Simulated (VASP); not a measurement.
Given:

```xyz
3
Lattice="2.2385 -3.8772 0.0000 2.2385 3.8772 0.0000 0.0000 0.0000 5.0541" Properties=species:S:1:pos:R:3 pbc="T T T"
Se     0.4960     0.6591     3.3694
Se     3.4849     0.0000     0.0000
Se     0.4960    -0.8591     1.6847
```

Level of theory: PBE GGA, VASP's PBE PAW potentials (set 64) (plane waves; VASP 6.6.1). Run with 480 eV cut-off, 6×6×4 Γ-centred mesh, Gaussian smearing of 0.050 eV, potentials Se.

Without a dispersion term in the relaxation, distances and binding between the weakly bound layers, chains or molecules are unreliable, and so is what depends on them.

Q: Give the force on each atom (eV/Å).

A: 
```tsv
atom	Fx	Fy	Fz
Se1	0.476	1.440	0.416
Se2	-0.599	-0.267	0.206
Se3	0.122	-1.173	-0.622
```

Q: Give the stress tensor in GPa (positive for a compressed cell).

A: 
```
 2.27   0.48  -0.74
 0.48   4.02   1.80
-0.74   1.80   4.68
```
The pressure is its mean diagonal, 3.66 GPa.

The compound is Se in the trig structure. This cell was strained or had an atom moved on purpose.
